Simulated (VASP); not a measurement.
Consider the following.

```xyz
3
Lattice="3.0226 0.0000 0.0000 -1.5113 2.6177 0.0000 0.0000 0.0000 17.6577" Properties=species:S:1:pos:R:3 pbc="T T T"
Nb     0.0000     0.0000     8.8289
O      0.0000     1.7451     9.9275
O      1.5113     0.8726     7.7302
```

Computed with PBEsol GGA, VASP's PBE PAW potentials (set 64) (plane waves; VASP). Settings: 520 eV cut-off, 13×13×1 Γ-centred mesh, tetrahedra with Blöchl corrections, potentials Nb_sv O.

The cell holds a wide vacuum, so values per volume refer to the whole cell. The cores are frozen, which limits the accuracy of field gradients.

Problem. Give the principal components of the electric field gradient (V/Å²) and the asymmetry η at each nucleus.

Solution. 
| atom | Vxx | Vyy | Vzz | η |
|---|---|---|---|---|
| Nb1 | -13.2 | -13.2 | 26.4 | 0.00 |
| O2 | 1.4 | 1.4 | -2.9 | 0.00 |
| O3 | 1.4 | 1.4 | -2.9 | 0.00 |

The cell is a sheet with vacuum, built from a generated structure.
